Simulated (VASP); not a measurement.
Computed with PBE GGA, VASP's PBE PAW potentials (set 64) (plane waves; VASP).

Input for VASP

KPOINTS:
```
kpoints
0
gamma
2 6 5
```

INCAR:
```
ALGO  =  Normal
EDIFF  =  1E-6
EDIFFG  =  -0.02
ENCUT  =  400
GGA  =  PE
IBRION  =  2
ISIF  =  3
ISMEAR  =  0
LASPH  =  T
LCHARG  =  F
LMAXMIX  =  4
LREAL  =  F
LWAVE  =  F
NELM  =  100
NSW  =  60
PREC  =  Accurate
SIGMA  =  0.05
SYSTEM  =  GeS
```

File POSCAR:
```
GeS
1
   10.8048863267     0.0000000000     0.0000000000
    0.0000000000     3.7382446896     0.0000000000
    0.0000000000    -0.0000000000     4.2817162531
Ge S
4 4
Direct
  0.8740701150   0.2500000000   0.3762077043
  0.1259298850   0.7500000000   0.6237922957
  0.6259298850   0.7500000000   0.8762077043
  0.3740701150   0.2500000000   0.1237922957
  0.6525910966   0.2500000000   0.5036171773
  0.3474089034   0.7500000000   0.4963828227
  0.8474089034   0.7500000000   0.0036171773
  0.1525910966   0.2500000000   0.9963828227
```

POTCAR, in this order: Ge_d S (PBE.64 set). Program: vasp_std.

Without a dispersion term in the relaxation, distances and binding between the weakly bound layers, chains or molecules are unreliable, and so is what depends on them.

### Question
Estimate the energy per atom (σ→0), volume per atom, band gap (on the k-mesh).

### Answer

| Item | Result |
|---|---|
| energy per atom (σ→0) | -4.579 eV/atom |
| band gap (on the k-mesh) | 1.19 eV |
| volume per atom | 21.89 Å^3/atom |

File OSZICAR:
```
...
       N       E                     dE             d eps       ncg     rms          rms(c)
DAV:   1    -0.366302317728E+02   -0.11615E-02   -0.53124E-02  3480   0.171E+00    0.212E-01
DAV:   2    -0.366295430687E+02    0.68870E-03   -0.24469E-03  3096   0.469E-01    0.106E-01
DAV:   3    -0.366292989265E+02    0.24414E-03   -0.44469E-04  3056   0.189E-01    0.390E-02
DAV:   4    -0.366292767766E+02    0.22150E-04   -0.62921E-05  2528   0.641E-02    0.164E-02
DAV:   5    -0.366292741725E+02    0.26041E-05   -0.10118E-05  2512   0.206E-02    0.635E-03
DAV:   6    -0.366292744258E+02   -0.25335E-06   -0.16732E-06  1400   0.170E-02
  13 F= -.36629274E+02 E0= -.36629274E+02  d E =-.204667E-03
```

The structure comes from a computed database's GeS entry (Pnma). This run relaxes it. Symmetry was kept, so distortions that lower it aren't found. The start is the result of an earlier pass.
